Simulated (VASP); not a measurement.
Here is the system:

```
MoTe2
1.0
    3.56565     0.00000     0.00000
   -1.78283     3.08794     0.00000
    0.00000     0.00000    14.64778
Te Mo
4 2
Direct
  0.32630   0.66583   0.62679
  0.66349   0.33674   0.37292
  0.66403   0.32607   0.12479
  0.34392   0.67438   0.87358
  0.33445   0.66935   0.24930
  0.66781   0.32763   0.75262
```

Level of theory: PBE GGA, VASP's PBE PAW potentials (set 64) (plane waves; VASP 6.6.1). Numerical set-up: 300 eV cut-off, 5×5×1 Γ-centred mesh, Gaussian smearing of 0.010 eV, potentials Te Mo_sv.

At this cut-off the stress carries a Pulay error, which pulls relaxed volumes low.

Question: Which forces act on the atoms, in eV/Å?

Answer: 
```tsv
atom	Fx	Fy	Fz
Te1	0.214	-0.091	0.383
Te2	0.104	-0.008	-0.113
Te3	-0.020	0.191	0.235
Te4	-0.051	-0.295	0.339
Mo5	-0.082	-0.183	-0.113
Mo6	-0.165	0.386	-0.732
```

Question: Give the stress tensor in GPa (positive for a compressed cell).

Answer: 
```
-0.73   0.02  -0.25
 0.02  -0.18  -0.69
-0.25  -0.69  -0.11
```
The pressure is its mean diagonal, -0.34 GPa.

The structure comes from a computed database's Te2Mo entry; how it stands against other phases isn't given here. The cell was not relaxed at this level, atoms are displaced from their ideal sites. The k-mesh is coarse (spacing up to 0.43 per Å, 2π included), so the numbers may not be converged in it.
